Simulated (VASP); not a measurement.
Calculation: PBE GGA with D3 dispersion (zero damping), VASP's PBE PAW potentials (set 64) (plane waves; VASP).

VASP input:

**POSCAR**
```
K2S
1.0
  0.0000000000   3.7707909403   3.7707909403
  3.7707909403   0.0000000000   3.7707909403
  3.7707909403   3.7707909403   0.0000000000
K S
2 1
Cartesian
  1.8853954701   1.8853954701   1.8853954701
  5.6561864105   5.6561864105   5.6561864105
  3.7707909403   3.7707909403   0.0000000000
```

### INCAR
```
ALGO = Normal
EDIFF = 1E-7
ENCUT = 520
GGA = PE
ISIF = 2
ISMEAR = 0
IVDW = 11
LASPH = .TRUE.
LCHARG = .FALSE.
LREAL = .FALSE.
LWAVE = .FALSE.
NELM = 100
PREC = Accurate
SIGMA = 0.05
SYSTEM = K2S
```

**KPOINTS**
```
Automatic mesh
0
Gamma
5 5 5
0 0 0
```

POTCAR, in this order: K_sv S (PBE.64 set). Program: vasp_std.

What VASP printed:

### OUTCAR
```
 ion  position               nearest neighbor table
   1  0.250  0.250  0.250-   3 3.27   3 3.27   3 3.27   3 3.27   2 3.77   2 3.77   2 3.77   2 3.77
                             2 3.77   2 3.77
   2  0.750  0.750  0.750-   3 3.27   3 3.27   3 3.27   3 3.27   1 3.77   1 3.77   1 3.77   1 3.77
                             1 3.77   1 3.77
   3  0.000  0.000  0.000-   2 3.27   2 3.27   2 3.27   1 3.27   2 3.27   1 3.27   1 3.27   1 3.27
  LATTYP: Found a face centered cubic cell.
 ALAT       =     7.5415818806
 Subroutine PRICEL returns:
 Original cell was already a primitive cell.
 Subroutine GETGRP returns: Found 48 space group operations
The static configuration has the point symmetry O_h .
The dynamic configuration has the point symmetry O_h .
 Subroutine INISYM returns: Found 48 space group operations
 Subroutine IBZKPT returns following result:
 Found     10 irreducible k-points:

 Following reciprocal coordinates:
            Coordinates               Weight
  0.000000  0.000000  0.000000      1.000000
  0.200000  0.000000  0.000000      8.000000
  0.400000  0.000000  0.000000      8.000000
  0.200000  0.200000  0.000000      6.000000
  0.400000  0.200000  0.000000     24.000000
 -0.400000  0.200000  0.000000     24.000000
 -0.200000  0.200000  0.000000     12.000000
  0.400000  0.400000  0.000000      6.000000
 -0.400000  0.400000  0.000000     12.000000
 -0.400000  0.400000  0.200000     24.000000
   k-points           NKPTS =     10   k-points in BZ     NKDIM =     10   number of bands    NBANDS=     16
   number of dos      NEDOS =    301   number of ions     NIONS =      3
   total plane-waves  NPLWV =  64000
   dimension x,y,z NGX =    40 NGY =   40 NGZ =   40
   dimension x,y,z NGXF=    80 NGYF=   80 NGZF=   80
   ions per type =               2   1
   PREC   = accura    normal or accurate (medium, high low for compatibility)
   ISTART =      0    job   : 0-new  1-cont  2-samecut
   ICHARG =      2    charge: 1-file 2-atom 10-const
   ISPIN  =      1    spin polarized calculation?
   LNONCOLLINEAR =      F non collinear calculations
...
```

**OSZICAR**
```
       N       E                     dE             d eps       ncg     rms          rms(c)
DAV:   1     0.158666076117E+03    0.15867E+03   -0.11092E+04   320   0.128E+03
DAV:   2     0.321378591158E+01   -0.15545E+03   -0.15373E+03   368   0.337E+02
DAV:   3    -0.104486687961E+02   -0.13662E+02   -0.13615E+02   584   0.777E+01
DAV:   4    -0.108668052179E+02   -0.41814E+00   -0.41806E+00   448   0.117E+01
DAV:   5    -0.108824081249E+02   -0.15603E-01   -0.15602E-01   544   0.167E+00    0.501E+00
DAV:   6    -0.948150817137E+01    0.14009E+01   -0.43675E+00   424   0.858E+00    0.438E+00
DAV:   7    -0.939900000873E+01    0.82508E-01   -0.10429E+00   416   0.372E+00    0.344E+00
DAV:   8    -0.941579951912E+01   -0.16800E-01   -0.21922E-01   360   0.200E+00    0.574E-01
DAV:   9    -0.941023166493E+01    0.55679E-02   -0.66765E-02   424   0.852E-01    0.535E-01
DAV:  10    -0.941585212398E+01   -0.56205E-02   -0.80660E-03   328   0.409E-01    0.937E-02
DAV:  11    -0.941606281716E+01   -0.21069E-03   -0.27715E-03   440   0.181E-01    0.382E-02
DAV:  12    -0.941635062928E+01   -0.28781E-03   -0.10890E-03   352   0.120E-01    0.464E-02
DAV:  13    -0.941633583675E+01    0.14793E-04   -0.12137E-04   480   0.363E-02    0.165E-02
DAV:  14    -0.941633520448E+01    0.63227E-06   -0.17198E-05   408   0.135E-02    0.253E-03
DAV:  15    -0.941633524098E+01   -0.36501E-07   -0.68400E-07   360   0.481E-03
   1 F= -.99320838E+01 E0= -.99320838E+01  d E =-.199170E-15
```

File OUTCAR:
```
------------------------ aborting loop because EDIFF is reached ----------------------------------------
 Edisp (eV)   -0.51575
  FORCE on cell =-STRESS in cart. coord.  units (eV):
  Direction    XX          YY          ZZ          XY          YZ          ZX
  --------------------------------------------------------------------------------------
  Total      -0.65894    -0.65894    -0.65894     0.00000     0.00000    -0.00000
  in kB      -9.84535    -9.84535    -9.84535     0.00000     0.00000    -0.00000
  external pressure =       -9.85 kB  Pullay stress =        0.00 kB
  volume of cell :      107.23
      direct lattice vectors                 reciprocal lattice vectors
     0.000000000  3.770790940  3.770790940    -0.132598176  0.132598176  0.132598176
     3.770790940  0.000000000  3.770790940     0.132598176 -0.132598176  0.132598176
     3.770790940  3.770790940  0.000000000     0.132598176  0.132598176 -0.132598176
  FREE ENERGIE OF THE ION-ELECTRON SYSTEM (eV)
  ---------------------------------------------------
  free  energy   TOTEN  =        -9.9320837937 eV

  energy  without entropy=       -9.9320837937  energy(sigma->0) =       -9.93208379
```
(Selected blocks of OUTCAR.)

OUTCAR:
```
 val. band max:       -0.5278775451   @ k =  -0.4000   0.4000   0.0000

 cond. band min:       1.7195207755   @ k =   0.0000   0.0000   0.0000


 Fermi energy:        -0.2520125658

 k-point     1 :       0.0000    0.0000    0.0000
  band No.  band energies     occupation
      1     -29.8510      2.00000
      2     -29.7850      2.00000
      3     -13.4281      2.00000
      4     -13.4281      2.00000
      5     -13.4281      2.00000
      6     -13.2244      2.00000
      7     -13.2244      2.00000
      8     -13.2244      2.00000
      9     -10.0944      2.00000
     10      -0.6712      2.00000
     11      -0.6712      2.00000
     12      -0.6712      2.00000
     13       1.7195      0.00000
     14       4.9243      0.00000
     15       4.9243      0.00000
     16       6.7606      0.00000

 k-point     2 :       0.2000    0.0000    0.0000
  band No.  band energies     occupation
      1     -29.8444      2.00000
      2     -29.7911      2.00000
      3     -13.4199      2.00000
      4     -13.4108      2.00000
      5     -13.4108      2.00000
      6     -13.2699      2.00000
      7     -13.2460      2.00000
      8     -13.2460      2.00000
      9     -10.0375      2.00000
     10      -0.8991      2.00000
     11      -0.6354      2.00000
     12      -0.6354      2.00000
     13       2.4347      0.00000
     14       4.9691      0.00000
     15       4.9691      0.00000
     16       6.0528      0.00000

 k-point     3 :       0.4000    0.0000    0.0000
  band No.  band energies     occupation
      1     -29.8275      2.00000
      2     -29.8072      2.00000
      3     -13.4088      2.00000
      4     -13.3636      2.00000
      5     -13.3636      2.00000
      6     -13.3376      2.00000
      7     -13.3002      2.00000
      8     -13.3002      2.00000
      9      -9.9508      2.00000
     10      -1.0906      2.00000
     11      -0.5774      2.00000
     12      -0.5774      2.00000
     13       3.6118      0.00000
...
```

The compound is K2S in the antifluorite structure. This cell is one point of a volume scan, at 1.06 of the reference volume.
